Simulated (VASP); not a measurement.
A cell of SrSe (rock salt) near equilibrium:

```
SrSe
1.0
    0.00000     3.15034     3.15034
    3.15034     0.00000     3.15034
    3.15034     3.15034     0.00000
Sr Se
1 1
Direct
  0.00000   0.00000   0.00000
  0.50000   0.50000   0.50000
```

Computed with PBE GGA, VASP's PBE PAW potentials (set 64) (plane waves; VASP 6.6.1).

```tsv
run	ΔE (meV/atom)	σxx	σyy	σzz	largest shear component, with its sign (GPa)	largest force (eV/Å)	gap (eV)
as it is	0.0	0.02	0.02	0.02	0.00	0.000	2.23
after one change	1.6	0.02	0.14	0.02	0.00	0.126	2.24
```
Stress is in GPa, positive when the cell is compressed; gaps are those on the k-mesh, and 0.00 means metallic.

Problem. Which change was made?
A. atom 1 (Sr) moved by -0.200 Å along y
B. atom 1 (Sr) moved by -0.050 Å along y
C. biaxial strain of +2.0 % in the xy plane
D. isotropic strain of -1.0 %

Solution. B, atom 1 (Sr) moved by -0.050 Å along y

The compound is SrSe in the rock salt structure.
